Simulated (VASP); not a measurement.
Level of theory: modified Becke-Johnson potential (mBJ), VASP's LDA PAW potentials (set 64) (plane waves; VASP).

Input for VASP

File KPOINTS:
```
Automatic mesh
0
Gamma
7 7 5
0 0 0
```

### INCAR
```
ALGO=Normal
EDIFF=1E-6
ENCUT=520
ISIF=0
ISMEAR=0
LASPH=.TRUE.
LCHARG=.FALSE.
LMIXTAU=.TRUE.
LORBIT=11
LREAL=.FALSE.
LWAVE=.FALSE.
METAGGA=MBJ
NELM=200
PREC=Accurate
SIGMA=0.05
SYSTEM=SiC
```

POSCAR:
```
SiC
1
    2.9719946180     0.0000000000     0.0000000000
    0.0000000000     2.9719946180     0.0000000000
    0.0000000000     0.0000000000     4.4164997869
Si C
2 2
Direct
  0.0000000000   0.0000000000   0.0000000000
  0.5000000000   0.5000000000   0.5000000000
  0.5000000000   0.0000000000   0.2500000000
  0.0000000000   0.5000000000   0.7500000000
```

### KPOINTS_OPT
```
k-points along high-symmetry lines
15
Line-mode
Reciprocal
  0.000000   0.000000   0.000000 ! GAMMA
  0.500000   0.500000   0.000000 ! S

  0.000000   0.000000   0.000000 ! GAMMA
  0.000000   0.000000   0.500000 ! Z

  0.000000   0.000000   0.000000 ! GAMMA
  0.500000   0.000000   0.000000 ! X

  0.000000   0.000000   0.000000 ! GAMMA
  0.000000   0.500000   0.000000 ! Y

  0.000000   0.000000   0.000000 ! GAMMA
  0.500000   0.000000   0.500000 ! U

  0.000000   0.000000   0.000000 ! GAMMA
  0.000000   0.500000   0.500000 ! T

  0.500000   0.500000   0.000000 ! S
  0.500000   0.500000   0.500000 ! R

  0.000000   0.000000   0.500000 ! Z
  0.500000   0.500000   0.500000 ! R
```

POTCAR, in this order: Si C (LDA.64 set). Program: vasp_std. Read from the step before: WAVECAR.

Output

**OUTCAR**
```
 ion  position               nearest neighbor table
   1  0.000  0.000  0.000-   3 1.85   4 1.85   4 1.85   3 1.85   2 3.05   2 3.05   2 3.05   2 3.05
                             2 3.05   2 3.05   2 3.05   2 3.05
   2  0.500  0.500  0.500-   3 1.85   4 1.85   3 1.85   4 1.85   1 3.05   1 3.05   1 3.05   1 3.05
                             1 3.05   1 3.05   1 3.05   1 3.05
   3  0.500  0.000  0.250-   1 1.85   2 1.85   2 1.85   1 1.85
   4  0.000  0.500  0.750-   1 1.85   2 1.85   1 1.85   2 1.85
  LATTYP: Found a simple tetragonal cell.
 ALAT       =     2.9719946180
 C/A-ratio  =     1.4860389585
 Subroutine PRICEL returns following result:
  LATTYP: Found a body centered tetragonal cell.
 ALAT       =     2.9719946180
 C/A-ratio  =     1.4860389585
 Subroutine GETGRP returns: Found  8 space group operations
The static configuration has the point symmetry D_2d.
The dynamic configuration has the point symmetry D_2d.
 Subroutine INISYM returns: Found  8 space group operations
 Subroutine IBZKPT returns following result:
 Found     30 irreducible k-points:

 Following reciprocal coordinates:
            Coordinates               Weight
  0.000000  0.000000  0.000000      1.000000
  0.142857  0.000000  0.000000      4.000000
  0.285714  0.000000  0.000000      4.000000
  0.428571  0.000000  0.000000      4.000000
  0.142857  0.142857  0.000000      4.000000
  0.285714  0.142857  0.000000      8.000000
  0.428571  0.142857  0.000000      8.000000
  0.285714  0.285714  0.000000      4.000000
  0.428571  0.285714  0.000000      8.000000
  0.428571  0.428571  0.000000      4.000000
  0.000000  0.000000  0.200000      2.000000
  0.142857  0.000000  0.200000      8.000000
  0.285714  0.000000  0.200000      8.000000
  0.428571  0.000000  0.200000      8.000000
  0.142857  0.142857  0.200000      8.000000
  0.285714  0.142857  0.200000     16.000000
  0.428571  0.142857  0.200000     16.000000
...
```

OSZICAR:
```
       N       E                     dE             d eps       ncg     rms          rms(c)
DAV:   1    -0.364720261577E+02   -0.36472E+02   -0.40867E+00   720   0.214E+01    0.401E+00
DAV:   2    -0.365857448321E+02   -0.11372E+00   -0.17069E+00   720   0.146E+01    0.338E+00
DAV:   3    -0.361718723515E+02    0.41387E+00   -0.39009E-02   920   0.165E+00    0.240E+00
DAV:   4    -0.352007235764E+02    0.97115E+00   -0.14904E-01   720   0.366E+00    0.899E-01
DAV:   5    -0.349097033991E+02    0.29102E+00   -0.53115E-02   756   0.187E+00    0.446E-01
DAV:   6    -0.347879189062E+02    0.12178E+00   -0.40334E-03   796   0.611E-01    0.120E-01
DAV:   7    -0.347220947083E+02    0.65824E-01   -0.79815E-03   740   0.862E-01    0.135E-01
DAV:   8    -0.346890276268E+02    0.33067E-01   -0.93352E-04   760   0.273E-01    0.512E-02
DAV:   9    -0.347021683949E+02   -0.13141E-01   -0.22094E-04   904   0.125E-01    0.584E-02
DAV:  10    -0.346879553009E+02    0.14213E-01   -0.68155E-05   744   0.732E-02    0.148E-02
DAV:  11    -0.346790467303E+02    0.89086E-02   -0.42740E-05   728   0.634E-02    0.537E-03
DAV:  12    -0.346741752975E+02    0.48714E-02   -0.22301E-06   676   0.152E-02    0.609E-03
DAV:  13    -0.346746159448E+02   -0.44065E-03   -0.38416E-06   736   0.198E-02    0.176E-03
DAV:  14    -0.346740047643E+02    0.61118E-03   -0.31299E-07   396   0.480E-03    0.451E-04
DAV:  15    -0.346739705847E+02    0.34180E-04   -0.32194E-08   396   0.207E-03    0.416E-04
DAV:  16    -0.346737398155E+02    0.23077E-03   -0.19485E-08   396   0.117E-03    0.781E-04
DAV:  17    -0.346740830716E+02   -0.34326E-03   -0.48666E-08   384   0.208E-03    0.115E-04
DAV:  18    -0.346741257779E+02   -0.42706E-04   -0.80164E-09   380   0.765E-04    0.122E-04
DAV:  19    -0.346741184876E+02    0.72903E-05   -0.63618E-10   368   0.203E-04    0.102E-04
DAV:  20    -0.346741192374E+02   -0.74982E-06   -0.79395E-11   372   0.733E-05
   1 F= -.34674119E+02 E0= -.34674119E+02  d E =-.300313E-17
       N       E                     dE             ncg
       N       E                     dE             ncg
       N       E                     dE             ncg
       N       E                     dE             ncg
```

File OUTCAR:
```
------------------------ aborting loop because EDIFF is reached ----------------------------------------
  volume of cell :       39.01
      direct lattice vectors                 reciprocal lattice vectors
     2.971994618  0.000000000  0.000000000     0.336474364  0.000000000  0.000000000
     0.000000000  2.971994618  0.000000000     0.000000000  0.336474364  0.000000000
     0.000000000  0.000000000  4.416499787     0.000000000  0.000000000  0.226423650
  FREE ENERGIE OF THE ION-ELECTRON SYSTEM (eV)
  ---------------------------------------------------
  free  energy   TOTEN  =       -34.6741192374 eV

  energy  without entropy=      -34.6741192374  energy(sigma->0) =      -34.67411924

     CMBJ =    1.0000

     CMBJA=   -0.0120

     CMBJB=    1.0230

     CMBJE=    0.5000

    CMBJ =    1.2132

 total charge

# of ion       s       p       d       tot
------------------------------------------
    1        0.636   0.980   0.000   1.616
    2        0.636   0.980   0.000   1.616
    3        0.881   1.788   0.000   2.670
    4        0.881   1.788   0.000   2.670
--------------------------------------------------
tot          3.034   5.537   0.000   8.571
```
(Selected blocks of OUTCAR.)

**OUTCAR**
```
 val. band max:        8.8933834820   @ k =   0.0000   0.0000   0.0000

 cond. band min:      11.1795338546   @ k =   0.4286   0.4286   0.0000


 Fermi energy:         9.1767109844

 k-point     1 :       0.0000    0.0000    0.0000
  band No.  band energies     occupation
      1      -7.2706      2.00000
      2      -2.5498      2.00000
      3       0.5051      2.00000
      4       5.8479      2.00000
      5       5.8479      2.00000
      6       8.4794      2.00000
      7       8.8934      2.00000
      8       8.8934      2.00000
      9      11.3831      0.00000
     10      14.6421      0.00000
     11      16.4262      0.00000
     12      17.1506      0.00000

 k-point     2 :       0.1429    0.0000    0.0000
  band No.  band energies     occupation
      1      -6.9891      2.00000
      2      -2.4557      2.00000
      3       0.7449      2.00000
      4       4.4978      2.00000
      5       6.0565      2.00000
      6       7.6798      2.00000
      7       7.9759      2.00000
      8       8.8822      2.00000
      9      12.3322      0.00000
     10      15.9827      0.00000
     11      16.6127      0.00000
     12      17.2550      0.00000

 k-point     3 :       0.2857    0.0000    0.0000
  band No.  band energies     occupation
      1      -6.1639      2.00000
      2      -2.4781      2.00000
      3       1.3146      2.00000
      4       2.9189      2.00000
      5       5.4402      2.00000
      6       6.6188      2.00000
      7       6.6418      2.00000
      8       8.7386      2.00000
      9      13.6020      0.00000
     10      16.7772      0.00000
     11      17.8004      0.00000
     12      18.0019      0.00000

 k-point     4 :       0.4286    0.0000    0.0000
  band No.  band energies     occupation
      1      -4.8763      2.00000
      2      -3.3954      2.00000
      3       1.9392      2.00000
      4       3.3660      2.00000
      5       3.3781      2.00000
      6       4.9064      2.00000
...
```

mBJ is a potential without an energy functional, so only the levels count. The band edges printed above are those of the 7 7 5 mesh, which misses the conduction band's bottom at S (0.5 0.5 0). With the k-points along the lines, the gap is 2.01 eV, from GAMMA to S. The cell holds two primitive cells, so its lowest empty level at GAMMA is folded there from the primitive zone's edge and is no sign of a direct gap of that size.

The compound is SiC in the zinc blende structure. This cell is a film held at an in-plane strain of -3 % and -3 %.
